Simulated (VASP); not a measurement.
```
CELL_PARAMETERS angstrom
      3.79193     0.00000     0.00000
     -1.89596     3.28391     0.00000
      0.00000     0.00000     6.59620
ATOMIC_POSITIONS crystal
  Y  0.66667 0.33333 0.71734
  Y  0.33333 0.66667 0.28266
  S  0.00000 0.00000 0.00000
  O  0.33333 0.66667 0.62965
  O  0.66667 0.33333 0.37035
```

Calculation: r2SCAN meta-GGA with spin-orbit coupling, VASP's PBE PAW potentials (set 64) (plane waves; VASP). Settings: 520 eV cut-off, 6×6×3 Γ-centred mesh, Gaussian smearing of 0.050 eV, potentials Y_sv S O.

Question: What does the run give for the energy per atom (σ→0), band gap (over mesh and band path) with the smallest direct gap where there is one?

Answer: 
```
Quantity                                                 Value
---------------------------------------------  ---------------
band gap (over mesh and band path)                     3.40 eV
smallest direct gap (over mesh and band path)          3.75 eV
energy per atom (σ→0)                          -15.666 eV/atom
```

The absolute energy has meaning only against runs of the same code, potentials and settings.

The structure comes from a computed database's Y2SO2 entry (P-3m1); how it stands against other phases isn't given here. It was relaxed first.
